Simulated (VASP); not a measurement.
Method: PBE GGA, VASP's PBE PAW potentials (set 64) (plane waves; VASP).

The input files of a VASP run:

**POSCAR**
```
AlNi
1
    2.8213900000     0.0000000000     0.0000000000
    0.0000000000     2.8213900000     0.0000000000
    0.0000000000     0.0000000000     2.8213900000
Al Ni
1 1
Direct
  0.5000000000   0.5000000000   0.5000000000
  0.0000000000   0.0000000000   0.0000000000
```

### KPOINTS
```
Automatic mesh
0
Gamma
2 2 2
0 0 0
```

### INCAR
```
! general
SYSTEM =AlNi
PREC   =Accurate
ENCUT  =300
LREAL  =.FALSE.
LASPH  =.TRUE.   ! aspherical one-centre terms

! electronic loop
EDIFF  =1E-6   ! SCF stop (eV)
NELM   =100   ! most electronic steps
ALGO   =Normal   ! blocked Davidson
LMAXMIX=4   ! l cut-off of mixed one-centre charges

! smearing
ISMEAR =0   ! Gaussian
SIGMA  =0.272

! functional
GGA    =PE   ! PBE

! ions
ISIF   =2

! output
LWAVE  =.FALSE.
LCHARG =.FALSE.
```

POTCAR, in this order: Al Ni (PBE.64 set). Program: vasp_std.

The run wrote:

**OUTCAR**
```
 ion  position               nearest neighbor table
   1  0.500  0.500  0.500-   2 2.44   2 2.44   2 2.44   2 2.44   2 2.44   2 2.44   2 2.44   2 2.44
  LATTYP: Found a simple cubic cell.
 ALAT       =     2.8213900000
 Subroutine PRICEL returns:
 Original cell was already a primitive cell.
 Subroutine GETGRP returns: Found 48 space group operations
The static configuration has the point symmetry O_h .
The dynamic configuration has the point symmetry O_h .
 Subroutine INISYM returns: Found 48 space group operations
 Subroutine IBZKPT returns following result:
 Found      4 irreducible k-points:

 Following reciprocal coordinates:
            Coordinates               Weight
  0.000000  0.000000  0.000000      1.000000
  0.500000  0.000000  0.000000      3.000000
  0.500000  0.500000  0.000000      3.000000
  0.500000  0.500000  0.500000      1.000000
   k-points           NKPTS =      4   k-points in BZ     NKDIM =      4   number of bands    NBANDS=     10
   number of dos      NEDOS =    301   number of ions     NIONS =      2
   total plane-waves  NPLWV =   4096
   dimension x,y,z NGX =    16 NGY =   16 NGZ =   16
   dimension x,y,z NGXF=    32 NGYF=   32 NGZF=   32
   ions per type =               1   1
   PREC   = accura    normal or accurate (medium, high low for compatibility)
   ISTART =      0    job   : 0-new  1-cont  2-samecut
   ICHARG =      2    charge: 1-file 2-atom 10-const
   ISPIN  =      1    spin polarized calculation?
   LNONCOLLINEAR =      F non collinear calculations
   LSORBIT =      F    spin-orbit coupling
   INIWAV =      1    electr: 0-lowe 1-rand  2-diag
   ENCUT  =  300.0 eV  22.05 Ry    4.70 a.u.   3.98  3.98  3.98*2*pi/ulx,y,z
   NELM   =    100;   NELMIN=  2; NELMDL= -5     # of ELM steps
   EDIFF  = 0.1E-05   stopping-criterion for ELM
   LREAL  =      F    real-space projection
   NLSPLINE    = F    spline interpolate recip. space projectors
   LMAXMIX     =    4 max onsite mixed and CHGCAR
   VOSKOWN=      0    Vosko Wilk Nusair interpolation
   EDIFFG = 0.1E-04   stopping-criterion for IOM
...
```

OSZICAR:
```
       N       E                     dE             d eps       ncg     rms          rms(c)
DAV:   1     0.238077414447E+02    0.23808E+02   -0.41981E+03    88   0.915E+02
DAV:   2    -0.111112702201E+02   -0.34919E+02   -0.33075E+02    80   0.167E+02
DAV:   3    -0.116260911423E+02   -0.51482E+00   -0.51371E+00   126   0.256E+01
DAV:   4    -0.116295839893E+02   -0.34928E-02   -0.34065E-02   108   0.153E+00
DAV:   5    -0.116296468032E+02   -0.62814E-04   -0.62811E-04    88   0.187E-01    0.103E+01
DAV:   6    -0.113329808163E+02    0.29667E+00   -0.22133E+01    80   0.706E+01    0.683E+00
DAV:   7    -0.105334137554E+02    0.79957E+00   -0.53239E+00    82   0.339E+01    0.188E+00
DAV:   8    -0.105076219086E+02    0.25792E-01   -0.33793E-02    98   0.180E+00    0.592E-01
DAV:   9    -0.105033994725E+02    0.42224E-02   -0.87907E-03    94   0.117E+00    0.114E-01
DAV:  10    -0.105033951540E+02    0.43185E-05   -0.13339E-04    88   0.130E-01    0.680E-02
DAV:  11    -0.105033917284E+02    0.34255E-05   -0.41518E-06    92   0.249E-02    0.199E-02
DAV:  12    -0.105033930852E+02   -0.13568E-05   -0.24893E-07    40   0.554E-03    0.346E-03
DAV:  13    -0.105033931307E+02   -0.45495E-07   -0.20305E-08    40   0.191E-03
   1 F= -.10503393E+02 E0= -.10475636E+02  d E =-.555144E-01
```

### OUTCAR
```
------------------------ aborting loop because EDIFF is reached ----------------------------------------
  FORCE on cell =-STRESS in cart. coord.  units (eV):
  Direction    XX          YY          ZZ          XY          YZ          ZX
  --------------------------------------------------------------------------------------
  Total        2.5666223      2.5666223      2.5666223      0.0000000      0.0000000     -0.0000000
  in kB      183.0978226    183.0978226    183.0978226      0.0000000      0.0000000     -0.0000000
  external PRESSURE =     183.0978226 kB  Pullay stress =       0.0000000 kB
  volume of cell :       22.46
      direct lattice vectors                 reciprocal lattice vectors
     2.821390000  0.000000000  0.000000000     0.354435225  0.000000000  0.000000000
     0.000000000  2.821390000  0.000000000     0.000000000  0.354435225  0.000000000
     0.000000000  0.000000000  2.821390000     0.000000000  0.000000000  0.354435225
 POSITION                                       TOTAL-FORCE (eV/Angst)
 -----------------------------------------------------------------------------------
      1.41070      1.41070      1.41070         0.000000      0.000000      0.000000
      0.00000      0.00000      0.00000         0.000000      0.000000      0.000000
 -----------------------------------------------------------------------------------
    total drift:                               -0.000000      0.000000      0.000000
  FREE ENERGIE OF THE ION-ELECTRON SYSTEM (eV)
  ---------------------------------------------------
  free  energy   TOTEN  =       -10.5033931307 eV

  energy  without entropy=      -10.4478787398  energy(sigma->0) =      -10.47563594
```
(Selected blocks of OUTCAR.)

**OUTCAR**
```
 val. band max:       10.1783222021   @ k =   0.5000   0.0000   0.0000

 cond. band min:      12.4569223639   @ k =   0.5000   0.5000   0.0000


 Fermi energy:        10.2658298822

 k-point     1 :       0.0000    0.0000    0.0000
  band No.  band energies     occupation
      1      -0.7143      2.00000
      2       7.3121      2.00000
      3       7.3121      2.00000
      4       9.1821      2.00000
      5       9.1821      2.00000
      6       9.1821      2.00000
      7      16.6801      0.00000
      8      16.6801      0.00000
      9      16.6801      0.00000
     10      19.2622      0.00000

 k-point     2 :       0.5000    0.0000    0.0000
  band No.  band energies     occupation
      1       3.7340      2.00000
      2       3.7343      2.00000
      3       7.8340      2.00000
      4       8.4200      2.00000
      5       8.4200      2.00000
      6       9.2795      2.00000
      7      10.1783      1.35088
      8      19.2903      0.00000
      9      21.2288      0.00000
     10      21.2288      0.00000

 k-point     3 :       0.5000    0.5000    0.0000
  band No.  band energies     occupation
      1       5.2709      2.00000
      2       7.1973      2.00000
      3       7.8329      2.00000
      4       7.8329      2.00000
      5       8.5937      2.00000
      6       8.5937      2.00000
      7       9.7589      1.99160
      8      12.4569      0.00000
      9      13.6902      0.00000
     10      23.9526      0.00000

 k-point     4 :       0.5000    0.5000    0.5000
  band No.  band energies     occupation
      1       6.4506      2.00000
      2       6.4506      2.00000
      3       6.4506      2.00000
      4       9.7918      1.98629
      5       9.7918      1.98629
      6      12.8161      0.00000
      7      12.8161      0.00000
      8      12.8161      0.00000
      9      15.2320      0.00000
     10      15.6405      0.00000
```

At this cut-off the stress carries a Pulay error, which pulls relaxed volumes low.

The structure comes from a computed database's AlNi entry; how it stands against other phases isn't given here. The cell was scaled to below its equilibrium volume and not relaxed, so a large positive pressure is expected. The k-mesh is coarse (spacing up to 1.11 per Å, 2π included), so the numbers may not be converged in it. The run is one of a series of settings (KPOINTS 2×2×2 Γ-centred mesh against the base run), some of them coarse on purpose. The run is not spin-polarised, so no magnetic state was tried. The electron count is odd and the run is not spin-polarised, which forces a metal. The valence and conduction band edges printed above come from only four k-points, and the space between them is no band gap.
